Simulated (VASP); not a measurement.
All values below come from PBE GGA, VASP's PBE PAW potentials (set 64) (plane waves; VASP).

Input for VASP

**POSCAR**
```
NiAl
2.863090
  1.0000000000   0.0000000000   0.0000000000
  0.0000000000   1.0363491892   0.0000000000
  0.0000000000   0.0000000000   1.0353244222
Al Ni
1 1
Cartesian
  0.5000000000   0.5181745946   0.5176622111
  0.0091040000   0.0000000000   0.0000000000
```

INCAR:
```
ALGO  =  Normal
EDIFF  =  1E-6
ENCUT  =  400
GGA  =  PE
ISIF  =  2
ISMEAR  =  0
LASPH  =  T
LCHARG  =  F
LMAXMIX  =  4
LREAL  =  F
LWAVE  =  F
NELM  =  100
PREC  =  Accurate
SIGMA  =  0.1
SYSTEM  =  NiAl
```

**KPOINTS**
```
Automatic mesh
0
Gamma
11 11 11
0 0 0
```

POTCAR, in this order: Al Ni (PBE.64 set). Program: vasp_std.

### Question
Estimate the energy per atom (σ→0), pressure, largest force.

### Answer

```yaml
energy per atom (σ→0): -5.257 eV/atom
pressure: -5.65 GPa
largest_force: 0.125 eV/Å
```

OSZICAR:
```
...
DAV:   7    -0.105413378541E+02    0.34842E+01   -0.17070E+01  4768   0.782E+01    0.122E+00
DAV:   8    -0.105301009954E+02    0.11237E-01   -0.50080E-01  5238   0.894E+00    0.980E-01
DAV:   9    -0.105170189539E+02    0.13082E-01   -0.56239E-02  5048   0.379E+00    0.186E-01
DAV:  10    -0.105165969670E+02    0.42199E-03   -0.18588E-03  4966   0.669E-01    0.680E-02
DAV:  11    -0.105165946760E+02    0.22909E-05   -0.50502E-05  4840   0.687E-02    0.236E-02
DAV:  12    -0.105165931406E+02    0.15354E-05   -0.38394E-06  4474   0.343E-02    0.485E-03
DAV:  13    -0.105165925122E+02    0.62835E-06   -0.16499E-07  2252   0.445E-03
   1 F= -.10516593E+02 E0= -.10514122E+02  d E =-.494154E-02
```

The compound is NiAl in the CsCl type structure. The cubic cell was strained on purpose to an orthorhombic one and not relaxed, and atoms are displaced from their ideal sites, so the pressure and forces are not those of equilibrium NiAl. The run is one of a series of settings (ISMEAR = 0 against the base run), some of them coarse on purpose. The run is not spin-polarised, so no magnetic state was tried. The electron count is odd and the run is not spin-polarised, which forces a metal.
